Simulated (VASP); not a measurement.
Cl:

```
Cl
1.0
     2.21183   -4.66508    0.00000
     2.21183    4.66508    0.00000
     0.00000    0.00000    4.37646
Cl
2
Direct
  0.60896 0.39104 0.00000
  0.39104 0.60896 0.00000
```

| Quantity | Value |
| --- | --- |
| Program | VASP 6.6.1 |
| Task | relaxation of shape and atoms at fixed volume |
| Functional | PBE |
| Potentials or basis | VASP PAW PBE potentials, release 64 (Cl) |
| Cutoff | 600 eV |
| k mesh | 8 × 8 × 6 |
| Occupations | gaussian, width 0.02 eV |
| Spin | no spin polarisation |

At the start: pressure -0.7 GPa; volume 45.16 Å³/atom.

**Question.** Where does the relaxation end?

**Answer.** Over 3 steps the energy falls by 4.2 meV/atom; space group Cmmm (No. 65, to 0.1 Å) before and after.

Step by step:
```
step  energy change (eV)  largest force (eV/Å)  pressure (GPa)  volume (Å³)
   1              0.0000                0.5050           -0.67        90.32
   2              0.0173                1.0234            1.21        90.32
   3             -0.0083                0.0068           -0.03        90.32
```

Final structure:
```xyz
2
Lattice="2.2188 -4.6346 0.0000 2.2188 4.6346 0.0000 0.0000 0.0000 4.3913" Properties=species:S:1:pos:R:3 pbc="T T T"
Cl    2.2188   -1.0011    0.0000
Cl    2.2188    1.0011    0.0000
```

Caveat: this functional lacks dispersion, which holds the molecules together, so the pressure and a relaxed volume are unreliable; this functional lacks dispersion, which binds the layers, so the pressure and a relaxed spacing across them are unreliable.

Run time: the PBE cell relaxation behind this (2 atoms in its input) needed 2.5 min of wall time on one MPI rank of Intel Xeon Platinum 8259CL (Skylake/Cascade Lake). Command: `mpirun -np 1 vasp_std > vasp.out`. The host was shared, so the time is rough.
